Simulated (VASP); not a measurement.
Input:

```
Re
1.0
    1.37464    -2.38094     0.00000
    1.37464     2.38094     0.00000
    0.00000     0.00000     4.44801
Re
2
Direct
  0.33333   0.66667   0.25000
  0.66667   0.33333   0.75000
```

Method: PBEsol GGA, VASP's PBE PAW potentials (set 64) (plane waves; VASP). Run with 480 eV cut-off, 18×18×10 Γ-centred mesh, first-order Methfessel-Paxton smearing of 0.10 eV, potentials Re.

Each row applies one change to this cell, which was relaxed at other settings and keeps the small stress of the first row; at a fixed cut-off the stress holds a Pulay part, so it need not integrate to ΔE exactly. Stress is in GPa, positive when the cell is compressed.

| change | ΔE (meV/atom) | σxx | σyy | σzz | largest shear component, with its sign (GPa) | largest force (eV/Å) |
|---|---|---|---|---|---|---|
| none | 0.0 | 0.10 | 0.10 | -0.50 | 0.00 | 0.000 |
| atom 2 (Re) moved by 0.020 Å along z | 0.4 | 0.16 | 0.16 | -0.38 | 0.00 | 0.060 |
| atom 2 (Re) moved by -0.020 Å along z | 0.4 | 0.16 | 0.16 | -0.38 | 0.00 | 0.060 |
| atom 2 (Re) moved by 0.040 Å along z | 1.2 | 0.33 | 0.33 | -0.10 | 0.00 | 0.106 |
| atom 2 (Re) moved by -0.040 Å along z | 1.2 | 0.33 | 0.33 | -0.10 | 0.00 | 0.106 |
| atom 2 (Re) moved by 0.070 Å along z | 3.7 | 0.80 | 0.80 | 0.56 | 0.00 | 0.252 |
| atom 2 (Re) moved by -0.070 Å along z | 3.7 | 0.80 | 0.80 | 0.56 | 0.00 | 0.252 |
| atom 2 (Re) moved by 0.100 Å along z | 9.2 | 1.43 | 1.43 | 1.69 | 0.00 | 0.490 |
| atom 2 (Re) moved by -0.100 Å along z | 9.2 | 1.43 | 1.43 | 1.69 | 0.00 | 0.490 |
| atom 2 (Re) moved by 0.140 Å along z | 23.2 | 2.55 | 2.55 | 4.32 | 0.00 | 0.941 |
| atom 2 (Re) moved by -0.140 Å along z | 23.2 | 2.55 | 2.55 | 4.32 | 0.00 | 0.941 |
| atom 2 (Re) moved by 0.180 Å along z | 48.0 | 4.04 | 4.04 | 8.22 | 0.00 | 1.574 |
| atom 2 (Re) moved by -0.180 Å along z | 48.0 | 4.04 | 4.04 | 8.22 | 0.00 | 1.574 |

Failed runs are left out, and for metals the shear rows, which the mesh's noise covers.

The compound is Re in the hcp structure.
